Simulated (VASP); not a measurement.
All values below come from PBEsol GGA, VASP's PBE PAW potentials (set 64) (plane waves; VASP 6.6.1).

A VASP calculation is set up with these files.

KPOINTS:
```
Automatic mesh
0
Gamma
12 12 12
0 0 0
```

File POSCAR:
```
MnCo
1.0
  2.8536000000   0.0000000000   0.0000000000
  0.0000000000   2.8536000000   0.0000000000
  0.0000000000   0.0000000000   2.8536000000
Mn Co
1 1
Cartesian
  0.0023485128  -0.0082725864   0.0307275648
  1.4244514872   1.4350725864   1.3960724352
```

### INCAR
```
! general
SYSTEM  = MnCo
PREC    = Accurate
ENCUT   = 300
LREAL   = .FALSE.
LASPH   = .TRUE.   ! aspherical one-centre terms

! electronic loop
EDIFF   = 1E-6
NELM    = 100   ! most electronic steps
ALGO    = Normal   ! blocked Davidson
LMAXMIX = 4

! smearing
ISMEAR  = 0   ! Gaussian
SIGMA   = 0.272   ! width (eV)

! functional
GGA     = PS   ! PBEsol

! spin
ISPIN   = 2   ! spin-polarised

! ions
ISIF    = 2   ! forces and stress, cell fixed

! output
LWAVE   = .FALSE.
LCHARG  = .FALSE.
LORBIT  = 11   ! lm-projected
```

POTCAR, in this order: Mn_pv Co (PBE.64 set). Program: vasp_std. The INCAR's line for the spin-polarised start is left out here.

Output of the run:

**OSZICAR**
```
       N       E                     dE             d eps       ncg     rms          rms(c)
DAV:   1     0.116372366346E+03    0.11637E+03   -0.84952E+03 69740   0.104E+03
DAV:   2    -0.152887865505E+02   -0.13166E+03   -0.12625E+03 66595   0.281E+02
DAV:   3    -0.190247085070E+02   -0.37359E+01   -0.37022E+01 71277   0.570E+01
DAV:   4    -0.190709361783E+02   -0.46228E-01   -0.46218E-01 72709   0.590E+00
DAV:   5    -0.190723185978E+02   -0.13824E-02   -0.13824E-02 72390   0.107E+00    0.193E+01
DAV:   6    -0.177779540748E+02    0.12944E+01   -0.12133E+01 71632   0.581E+01    0.110E+01
DAV:   7    -0.212609031197E+02   -0.34829E+01   -0.21895E+01 74121   0.620E+01    0.290E+01
DAV:   8    -0.173402508201E+02    0.39207E+01   -0.13909E+01 85692   0.413E+01    0.338E+00
DAV:   9    -0.173945575823E+02   -0.54307E-01   -0.13729E-01 70864   0.343E+00    0.157E+00
DAV:  10    -0.173880534651E+02    0.65041E-02   -0.21491E-02 88757   0.156E+00    0.798E-01
DAV:  11    -0.173889084568E+02   -0.85499E-03   -0.45923E-03 73048   0.809E-01    0.345E-01
DAV:  12    -0.173888271704E+02    0.81286E-04   -0.48532E-04 74308   0.291E-01    0.930E-02
DAV:  13    -0.173888540304E+02   -0.26860E-04   -0.76004E-05 79000   0.119E-01    0.359E-02
DAV:  14    -0.173888630792E+02   -0.90488E-05   -0.15836E-05 87358   0.591E-02    0.109E-02
DAV:  15    -0.173888626275E+02    0.45176E-06   -0.14935E-06 38764   0.142E-02
   1 F= -.17388863E+02 E0= -.17356397E+02  d E =-.649306E-01  mag=     4.0294
```

OUTCAR:
```
------------------------ aborting loop because EDIFF is reached ----------------------------------------
  FORCE on cell =-STRESS in cart. coord.  units (eV):
  Direction    XX          YY          ZZ          XY          YZ          ZX
  --------------------------------------------------------------------------------------
  Total       -1.4090050     -1.4114470     -1.4427053     -0.0012618     -0.0149039      0.0042461
  in kB      -97.1502282    -97.3186059    -99.4738482     -0.0869983     -1.0276142      0.2927667
  external PRESSURE =     -97.9808941 kB  Pullay stress =       0.0000000 kB
  volume of cell :       23.24
      direct lattice vectors                 reciprocal lattice vectors
     2.853600000  0.000000000  0.000000000     0.350434539  0.000000000  0.000000000
     0.000000000  2.853600000  0.000000000     0.000000000  0.350434539  0.000000000
     0.000000000  0.000000000  2.853600000     0.000000000  0.000000000  0.350434539
 POSITION                                       TOTAL-FORCE (eV/Angst)
 -----------------------------------------------------------------------------------
      0.00235      2.84533      0.03073        -0.030570      0.107568     -0.398588
      1.42445      1.43507      1.39607         0.030570     -0.107568      0.398588
 -----------------------------------------------------------------------------------
    total drift:                                0.000360     -0.001235      0.000900
  FREE ENERGIE OF THE ION-ELECTRON SYSTEM (eV)
  ---------------------------------------------------
  free  energy   TOTEN  =       -17.3888626275 eV

  energy  without entropy=      -17.3239320651  energy(sigma->0) =      -17.35639735

 total charge

# of ion       s       p       d       tot
------------------------------------------
    1        0.369   6.333   5.023  11.725
    2        0.498   0.513   7.275   8.286
--------------------------------------------------
tot          0.867   6.845  12.299  20.011

 magnetization (x)

# of ion       s       p       d       tot
------------------------------------------
    1        0.000  -0.008   2.801   2.792
    2       -0.012  -0.031   1.249   1.206
--------------------------------------------------
tot         -0.012  -0.039   4.049   3.998
```
(Selected blocks of OUTCAR.)

At this cut-off the stress carries a Pulay error, which pulls relaxed volumes low. The run has a spin-polarised start. Other spin orders were not tried in this run.

The structure comes from a computed database's MnCo entry (Pm-3m); how it stands against other phases isn't given here. The cell was not relaxed at this level, atoms are displaced from their ideal sites.
